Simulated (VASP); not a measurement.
An input for Quantum ESPRESSO's pw.x (written as the equivalent of a VASP run, and not itself run):

```
&CONTROL
  calculation = 'scf'
  pseudo_dir = './pseudo'
  outdir = './out'
  tprnfor = .true.
  tstress = .true.
/
&SYSTEM
  ibrav = 0
  nat = 10
  ntyp = 4
  ecutwfc = 82
  occupations = 'smearing'
  smearing = 'fermi-dirac'
  degauss = 0.003675
  input_dft = 'pbe'
/
&ELECTRONS
  conv_thr = 7.3e-08
  electron_maxstep = 100
/
ATOMIC_SPECIES
  Cs 132.905 Cs.upf
  Ag 107.868 Ag.upf
  Bi 208.980 Bi.upf
  Br 79.904 Br.upf
CELL_PARAMETERS angstrom
     0.0000000    5.7441500    5.7441500
     5.7441500    0.0000000    5.7441500
     5.7441500    5.7441500    0.0000000
ATOMIC_POSITIONS crystal
  Cs   0.7360020  0.7531700  0.7515060
  Cs   0.2475860  0.2572320  0.2418340
  Ag   0.5017620  0.5126080  0.4919720
  Bi   0.0041000 -0.0143220  0.0028700
  Br   0.7601270  0.2477650  0.2401920
  Br   0.2390700  0.7536390  0.7605750
  Br   0.2561680  0.7365180  0.2698970
  Br   0.7595390  0.2518070  0.7475460
  Br   0.2434560  0.2513160  0.7422860
  Br   0.7521900  0.7502680  0.2513210
K_POINTS automatic
  2 2 2 0 0 0
```

**Question.** Translate this input to VASP (INCAR, KPOINTS, POSCAR, choice of POTCAR).

**Answer.** This is not unique; one that fits is 
### POSCAR
```
Cs2AgBiBr6
1
    0.0000000000     5.7441500000     5.7441500000
    5.7441500000     0.0000000000     5.7441500000
    5.7441500000     5.7441500000     0.0000000000
Cs Ag Bi Br
2 1 1 6
Direct
  0.7360020000   0.7531700000   0.7515060000
  0.2475860000   0.2572320000   0.2418340000
  0.5017620000   0.5126080000   0.4919720000
  0.0041000000  -0.0143220000   0.0028700000
  0.7601270000   0.2477650000   0.2401920000
  0.2390700000   0.7536390000   0.7605750000
  0.2561680000   0.7365180000   0.2698970000
  0.7595390000   0.2518070000   0.7475460000
  0.2434560000   0.2513160000   0.7422860000
  0.7521900000   0.7502680000   0.2513210000
```

### INCAR
```
SIGMA = 0.05
PREC = Accurate
LCHARG = .False.
SYSTEM = Cs2AgBiBr6
EDIFF = 1E-6
ISMEAR = -1
LASPH = .True.   # aspherical one-centre terms
LWAVE = .False.
ISIF = 2   # forces and stress, cell fixed
LMAXMIX = 4
ALGO = Normal
ENCUT = 300   # plane-wave cut-off (eV)
NELM = 100
LREAL = .False.   # projection in real space or not
GGA = PE   # PBE
```

### KPOINTS
```
Automatic mesh
0
Gamma
2 2 2
0 0 0
```

POTCAR, in this order: Cs_sv Ag Bi_d Br (PBE.64 set). Program: vasp_std.

Limits of the translation: the potentials are each code's own (VASP's PAW set, PseudoDojo norm-conserving files in pw.x), so ENCUT and ecutwfc are chosen apart and not converted; conv_thr bounds pw.x's estimated SCF error, while EDIFF bounds the energy change between steps.

The structure comes from a computed database's Cs2AgBiBr6 entry; how it stands against other phases isn't given here. The cell was not relaxed at this level, atoms are displaced from their ideal sites. The k-mesh is coarse (spacing up to 0.47 per Å, 2π included), so the numbers may not be converged in it.
